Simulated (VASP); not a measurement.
## Pt (space group P6_3/mmc): computed properties

Computed with r2SCAN meta-GGA, VASP's PBE PAW potentials (set 64) (plane waves; VASP 6.6.1).

* **space group**: P6_3/mmc (194)
* **cell**: a = 2.737 Å, b = 2.737 Å, c = 4.760 Å, α = 90.00°, β = 90.00°, γ = 120.00°
* **volume per atom**: 15.44 Å³/atom
* **band gap (over mesh and band path)**: none (metal, semimetal or under 0.01 eV)
* **density**: 20.98 g/cm³

Pt is taken in the hexagonal space group P6₃/mmc (No. 194), the hcp (Mg type) structure, Pearson symbol hP2. Conventional cell: a = b = 2.7369 Å, c = 4.7598 Å, α = β = 90.00°, γ = 120.00°. Pt on 2c sees 12 Pt at 2.737–2.857 Å (anticuboctahedral). (Neighbours: up to the widest gap in distance over summed covalent radii, below 1.35, at either atom.)

Unless said otherwise, spin-orbit coupling is left out, though it shifts the bands of the heavy elements here.

The structure comes from a computed database's Pt entry (P6_3/mmc); bulk platinum is fcc under ordinary conditions, so this hcp crystal is a hypothetical phase. It was relaxed first. Symmetry was kept, so distortions that lower it aren't found.
